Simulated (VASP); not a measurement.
Calculation: PBE GGA with spin-orbit coupling, VASP's PBE PAW potentials (set 64) (plane waves; VASP).

The input files of a VASP run:

**INCAR**
```
SYSTEM = GeS
PREC = Accurate; ENCUT = 300; LREAL = .FALSE.
LASPH = .TRUE.
EDIFF = 1E-6; NELM = 100; ALGO = Normal
LMAXMIX = 4
ISMEAR = -1; SIGMA = 0.01
GGA = PE; GGA_COMPAT = .FALSE.
MAGMOM = 24*0.0; LSORBIT = .TRUE.; LNONCOLLINEAR = .TRUE.
ISIF = 2
LWAVE = .FALSE.; LCHARG = .FALSE.; LORBIT = 11
```

KPOINTS:
```
kpoints
0
gamma
 2 4 3
0 0 0
```

**POSCAR**
```
GeS
10.5241680
  1.0000000000   0.0000000000   0.0000000000
  0.0000000000   0.3342197692   0.0000000000
  0.0000000000   0.0000000000   0.4195562062
Ge S
4 4
Cart
  0.8722500000   0.0835549423   0.1539309765
  0.1277500000   0.2506648269   0.2656252297
  0.6277500000   0.2506648269   0.3637090796
  0.3722500000   0.0835549423   0.0558471266
  0.6548300000   0.0835549423   0.2159833394
  0.3451700000   0.2506648269   0.2035728668
  0.8451700000   0.2506648269   0.0062052363
  0.1548300000   0.0835549423   0.4133509700
```

POTCAR, in this order: Ge_d S (PBE.64 set). Program: vasp_ncl.

The run wrote:

File OSZICAR:
```
       N       E                     dE             d eps       ncg     rms          rms(c)
DAV:   1     0.964792069129E+03    0.96479E+03   -0.24596E+04  2960   0.275E+03
DAV:   2     0.165277331424E+03   -0.79951E+03   -0.76632E+03  2304   0.829E+02
DAV:   3    -0.185090040283E+02   -0.18379E+03   -0.17488E+03  2576   0.215E+02
DAV:   4    -0.362472653244E+02   -0.17738E+02   -0.17356E+02  2752   0.756E+01
DAV:   5    -0.369520724498E+02   -0.70481E+00   -0.69877E+00  2720   0.144E+01    0.153E+01
DAV:   6    -0.362916565663E+02    0.66042E+00   -0.14540E+00  3080   0.610E+00    0.975E+00
DAV:   7    -0.362721436382E+02    0.19513E-01   -0.78513E-01  3072   0.317E+00    0.161E+00
DAV:   8    -0.362533917616E+02    0.18752E-01   -0.11494E-01  2880   0.223E+00    0.665E-01
DAV:   9    -0.362545380645E+02   -0.11463E-02   -0.14854E-02  2656   0.528E-01    0.246E-01
DAV:  10    -0.362543542081E+02    0.18386E-03   -0.18417E-03  3016   0.294E-01    0.113E-01
DAV:  11    -0.362544540074E+02   -0.99799E-04   -0.53513E-04  2552   0.117E-01    0.335E-02
DAV:  12    -0.362544657758E+02   -0.11768E-04   -0.30888E-05  2768   0.305E-02    0.239E-02
DAV:  13    -0.362544663371E+02   -0.56125E-06   -0.77972E-06  2224   0.132E-02
   1 F= -.36254466E+02 E0= -.36254466E+02  d E =-.199056E-12  mag=    -0.0000     0.0000     0.0000
```

**OUTCAR**
```
------------------------ aborting loop because EDIFF is reached ----------------------------------------
  FORCE on cell =-STRESS in cart. coord.  units (eV):
  Direction    XX          YY          ZZ          XY          YZ          ZX
  --------------------------------------------------------------------------------------
  Total        5.6422496      7.4291503      5.2462785      0.0000000      0.0000000      0.0000000
  in kB       55.3066399     72.8222559     51.4252395      0.0000000      0.0000000      0.0000000
  external PRESSURE =      59.8513784 kB  Pullay stress =       0.0000000 kB
  volume of cell :      163.45
      direct lattice vectors                 reciprocal lattice vectors
    10.524168000  0.000000000  0.000000000     0.095019388  0.000000000  0.000000000
     0.000000000  3.517385000  0.000000000     0.000000000  0.284302116  0.000000000
     0.000000000  0.000000000  4.415480000     0.000000000  0.000000000  0.226475944
  FREE ENERGIE OF THE ION-ELECTRON SYSTEM (eV)
  ---------------------------------------------------
  free  energy   TOTEN  =       -36.2544663371 eV

  energy  without entropy=      -36.2544663371  energy(sigma->0) =      -36.25446634

 total charge

# of ion       s       p       d       tot
------------------------------------------
    1        1.297   0.879  10.057  12.233
    2        1.297   0.879  10.057  12.233
    3        1.297   0.879  10.057  12.233
    4        1.297   0.879  10.057  12.233
    5        1.352   2.383   0.000   3.734
    6        1.352   2.383   0.000   3.734
    7        1.352   2.383   0.000   3.734
    8        1.352   2.383   0.000   3.734
--------------------------------------------------
tot         10.595  13.047  40.228  63.869

 magnetization (x)

# of ion       s       p       d       tot
------------------------------------------
    1        0.000   0.000   0.000   0.000
    2        0.000   0.000   0.000   0.000
    3        0.000   0.000   0.000   0.000
    4        0.000   0.000   0.000   0.000
    5        0.000   0.000   0.000   0.000
    6        0.000   0.000   0.000   0.000
    7        0.000   0.000   0.000   0.000
    8        0.000   0.000   0.000   0.000
--------------------------------------------------
tot          0.000   0.000   0.000   0.000

 magnetization (y)

# of ion       s       p       d       tot
------------------------------------------
    1        0.000   0.000  -0.000   0.000
    2        0.000   0.000  -0.000   0.000
    3       -0.000  -0.000   0.000  -0.000
    4       -0.000  -0.000   0.000  -0.000
    5        0.000   0.000   0.000   0.000
    6        0.000   0.000   0.000   0.000
    7       -0.000  -0.000   0.000  -0.000
    8       -0.000  -0.000   0.000  -0.000
--------------------------------------------------
tot          0.000   0.000   0.000   0.000

 magnetization (z)

# of ion       s       p       d       tot
------------------------------------------
    1        0.000   0.000   0.000   0.000
    2        0.000   0.000   0.000   0.000
    3        0.000   0.000   0.000   0.000
    4        0.000   0.000   0.000   0.000
    5        0.000   0.000   0.000   0.000
    6        0.000   0.000   0.000   0.000
    7        0.000   0.000   0.000   0.000
    8        0.000   0.000   0.000   0.000
--------------------------------------------------
tot          0.000   0.000   0.000   0.000

 Ion:    1  E_soc:     -0.0146209

 Ion:    2  E_soc:     -0.0146209

 Ion:    3  E_soc:     -0.0146209

 Ion:    4  E_soc:     -0.0146209

 Ion:    5  E_soc:     -0.0019703

 Ion:    6  E_soc:     -0.0019703

 Ion:    7  E_soc:     -0.0019703

 Ion:    8  E_soc:     -0.0019703
```
(Selected blocks of OUTCAR.)

At this cut-off the stress carries a Pulay error, which pulls relaxed volumes low.

The structure comes from a computed database's GeS entry (orthorhombic, Pnma). The cell was not relaxed at this level and is compressed, with a pressure of about 60 kB. The k-mesh is coarse (spacing up to 0.47 per Å, 2π included), so the numbers may not be converged in it. The run is one of a series of settings (GGA_COMPAT = .FALSE., LNONCOLLINEAR = .TRUE., LSORBIT = .TRUE., MAGMOM = 0.0 0.0 0.0 0.0 0.0 0.0 0.0 0.0 0.0 0.0 0.0 0.0 0.0 0.0 0.0 0.0 0.0 0.0 0.0 0.0 0.0 0.0 0.0 0.0, program vasp_ncl against the base run), some of them coarse on purpose.
